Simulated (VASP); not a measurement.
```
CELL_PARAMETERS angstrom
      4.18666     2.08900     2.08900
      2.08900     4.18666     2.08900
      2.08900     2.08900     4.18666
ATOMIC_POSITIONS crystal
  Ni 0.00000 0.00000 0.00000
  Ni 0.50000 0.50000 0.50000
  O  0.25000 0.25000 0.25000
  O  0.75000 0.75000 0.75000
```
Starting moments (μB, in the order of the record's atoms Ni Ni O O): 1.4 -1.4 0.0 0.0.

All values below come from PBE GGA, VASP's PBE PAW potentials (set 64) (plane waves; VASP). Run with 600 eV cut-off, 8×8×8 Γ-centred mesh, Gaussian smearing of 0.050 eV, potentials Ni O.

Predict the cell moment, energy per atom (σ→0).

```yaml
cell_moment: 0.00 μB
energy per atom (σ→0): -5.873 eV/atom
```

Give the moment on each site (PAW-sphere projection).

| site | moment (μB) |
|---|---|
| Ni1 | 1.35 |
| Ni2 | -1.35 |
| O3 | 0.00 |
| O4 | 0.00 |

Only differences to runs with the same potentials and settings are physical.

The compound is NiO in the rock salt, AFM-II order structure. It was relaxed first.
